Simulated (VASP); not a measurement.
Output of a VASP run:

File OSZICAR:
```
...
DAV:   2    -0.210865861277E+02   -0.14886E-04   -0.50929E-04   960   0.161E-01    0.370E-02
DAV:   3    -0.210865801241E+02    0.60035E-05   -0.15826E-05  1184   0.286E-02    0.253E-02
DAV:   4    -0.210865779393E+02    0.21849E-05   -0.96929E-06  1088   0.185E-02    0.100E-02
DAV:   5    -0.210865776392E+02    0.30007E-06   -0.18232E-06  1192   0.859E-03    0.544E-03
DAV:   6    -0.210865772390E+02    0.40017E-06   -0.23278E-07   656   0.330E-03    0.150E-03
DAV:   7    -0.210865772025E+02    0.36574E-07   -0.27766E-08   384   0.126E-03
  18 F= -.17451375E+02 E0= -.17451107E+02  d E =-.265378E-03
       N       E                     dE             d eps       ncg     rms          rms(c)
DAV:   1    -0.210898530189E+02   -0.32758E-02   -0.39720E-02   768   0.115E+00    0.134E-01
DAV:   2    -0.210898987517E+02   -0.45733E-04   -0.16831E-03   960   0.293E-01    0.676E-02
DAV:   3    -0.210898780256E+02    0.20726E-04   -0.52589E-05  1184   0.520E-02    0.463E-02
DAV:   4    -0.210898708180E+02    0.72076E-05   -0.31921E-05  1088   0.336E-02    0.183E-02
DAV:   5    -0.210898705556E+02    0.26237E-06   -0.60325E-06  1200   0.156E-02    0.989E-03
DAV:   6    -0.210898699339E+02    0.62178E-06   -0.80856E-07   952   0.598E-03    0.270E-03
DAV:   7    -0.210898698682E+02    0.65659E-07   -0.57320E-08   392   0.179E-03
  19 F= -.17451615E+02 E0= -.17451384E+02  d E =-.505474E-03
       N       E                     dE             d eps       ncg     rms          rms(c)
DAV:   1    -0.210906843865E+02   -0.81445E-03   -0.27490E-03   768   0.303E-01    0.349E-02
DAV:   2    -0.210906880740E+02   -0.36875E-05   -0.11605E-04   960   0.771E-02    0.173E-02
DAV:   3    -0.210906868694E+02    0.12046E-05   -0.37147E-06  1184   0.138E-02    0.118E-02
DAV:   4    -0.210906863928E+02    0.47659E-06   -0.21410E-06  1096   0.868E-03    0.483E-03
DAV:   5    -0.210906861993E+02    0.19356E-06   -0.39678E-07   920   0.411E-03    0.261E-03
DAV:   6    -0.210906859869E+02    0.21240E-06   -0.56570E-08   384   0.183E-03    0.683E-04
DAV:   7    -0.210906859745E+02    0.12394E-07   -0.14567E-08   384   0.843E-04
  20 F= -.17451626E+02 E0= -.17451406E+02  d E =-.516446E-03
       N       E                     dE             d eps       ncg     rms          rms(c)
DAV:   1    -0.210907522824E+02   -0.66296E-04   -0.10505E-03   768   0.262E-01    0.259E-02
DAV:   2    -0.210907385324E+02    0.13750E-04   -0.74175E-05   936   0.566E-02    0.143E-02
DAV:   3    -0.210907367112E+02    0.18212E-05   -0.48515E-06  1008   0.160E-02    0.576E-03
DAV:   4    -0.210907361670E+02    0.54427E-06   -0.15377E-06   968   0.974E-03    0.185E-03
DAV:   5    -0.210907361444E+02    0.22590E-07   -0.11787E-07   592   0.258E-03
  21 F= -.17451646E+02 E0= -.17451426E+02  d E =-.199110E-04
       N       E                     dE             d eps       ncg     rms          rms(c)
DAV:   1    -0.210909659051E+02   -0.22974E-03   -0.81093E-03   768   0.729E-01    0.718E-02
DAV:   2    -0.210908608238E+02    0.10508E-03   -0.57532E-04   936   0.157E-01    0.400E-02
DAV:   3    -0.210908462111E+02    0.14613E-04   -0.37380E-05  1000   0.442E-02    0.161E-02
DAV:   4    -0.210908417187E+02    0.44924E-05   -0.12110E-05   968   0.272E-02    0.521E-03
DAV:   5    -0.210908416336E+02    0.85022E-07   -0.10002E-06   936   0.719E-03    0.251E-03
DAV:   6    -0.210908416550E+02   -0.21379E-07   -0.90367E-08   480   0.222E-03
  22 F= -.17451670E+02 E0= -.17451449E+02  d E =-.442188E-04
```

File OUTCAR:
```
------------------------ aborting loop because EDIFF is reached ----------------------------------------
  FORCE on cell =-STRESS in cart. coord.  units (eV):
  Direction    XX          YY          ZZ          XY          YZ          ZX
  --------------------------------------------------------------------------------------
  Total        3.6444110      3.6444112      3.6455664      0.0000000      0.0000000      0.0000000
  in kB      100.1439814    100.1439868    100.1757284      0.0000000      0.0000000      0.0000000
  external PRESSURE =       0.1545655 kB  Pullay stress =     100.0000000 kB
  volume of cell :       58.31
      direct lattice vectors                 reciprocal lattice vectors
     1.770185176 -3.066050746 -0.000000000     0.282456325 -0.163076231 -0.000000000
     1.770185176  3.066050746  0.000000000     0.282456325  0.163076231 -0.000000000
     0.000000000 -0.000000000  5.371369755     0.000000000 -0.000000000  0.186172251
 POSITION                                       TOTAL-FORCE (eV/Angst)
 -----------------------------------------------------------------------------------
      1.77019      3.06605      0.00000         0.000000      0.000000      0.000000
      1.77019      1.02202      1.47691        -0.000000     -0.000000      0.000954
      1.77019     -1.02202      3.89446        -0.000000      0.000000     -0.000954
 -----------------------------------------------------------------------------------
    total drift:                                0.000000      0.000000      0.000000
  FREE ENERGIE OF THE ION-ELECTRON SYSTEM (eV)
  ---------------------------------------------------
  free  energy   TOTEN  =       -21.0908416550 eV

  energy  without entropy=      -21.0903989334  energy(sigma->0) =      -21.09062029
  enthalpy is  TOTEN    =       -17.4516703388 eV   P V=        3.6391713162

 reached required accuracy - stopping structural energy minimisation
```
(Selected blocks of OUTCAR.)

File POSCAR:
```
ZrS2
1
    1.8431586764    -3.1924444965    -0.0000000000
    1.8431586764     3.1924444965     0.0000000000
   -0.0000000000     0.0000000000     6.3408382011
Zr S
1 2
Direct
  1.0000000000   1.0000000000   0.0000000000
  0.3333330000   0.6666670000   0.2283806171
  0.6666670000   0.3333330000   0.7716193829
```

**Question.** Write an INCAR and KPOINTS that could have produced this output.

**Answer.** Several could match; the one computed here: the input of the run itself, PBE GGA, plane waves, VASP's PBE PAW potentials (set 64).

File KPOINTS:
```
Automatic mesh
0
Gamma
6 6 4
0 0 0
```

INCAR:
```
ALGO=Normal
EDIFF=1E-7
EDIFFG=-0.01
ENCUT=480
GGA=PE
IBRION=2
ISIF=3
ISMEAR=0
LASPH=.TRUE.
LCHARG=.FALSE.
LMAXMIX=4
LREAL=.FALSE.
LWAVE=.FALSE.
NELM=100
NSW=40
PREC=Accurate
PSTRESS=100
SIGMA=0.05
SYSTEM=ZrS2
```

POTCAR, in this order: Zr_sv S (PBE.64 set). Program: vasp_std.

Energy and stress use the plane-wave basis of the starting cell. Without a dispersion term in the relaxation, distances and binding between the weakly bound layers, chains or molecules are unreliable, and so is what depends on them.

The compound is ZrS2 in the 1T layered structure. This run relaxes it under an external pressure of 10 GPa. Symmetry was kept, so distortions that lower it aren't found.
